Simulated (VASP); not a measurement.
A cell of SrF$_{2}$ (fluorite) near equilibrium:

```
SrF2
1.0
    0.00000     2.93332     2.93332
    2.93332     0.00000     2.93332
    2.93332     2.93332     0.00000
Sr F
1 2
Direct
  0.00000   0.00000   0.00000
  0.25000   0.25000   0.25000
  0.75000   0.75000   0.75000
```

Level of theory: PBE GGA, VASP's PBE PAW potentials (set 64) (plane waves; VASP 6.6.1).

```tsv
run	ΔE (meV/atom)	σxx	σyy	σzz	largest shear component, with its sign (GPa)	largest force (eV/Å)	gap (eV)
as it is	0.0	-0.17	-0.17	-0.17	0.00	0.000	6.73
after one change	2.0	-2.40	-0.90	-0.90	0.00	0.000	6.59
```
Stress is in GPa, positive when the cell is compressed; gaps are those on the k-mesh, and 0.00 means metallic.

Name the change that produced these shifts.
A. uniaxial strain of +2.0 % along x
B. atom 2 (F) moved by 0.200 Å along z
C. atom 3 (F) moved by -0.150 Å along z
D. uniaxial strain of -1.0 % along x

A, uniaxial strain of +2.0 % along x

The compound is SrF2 in the fluorite structure.
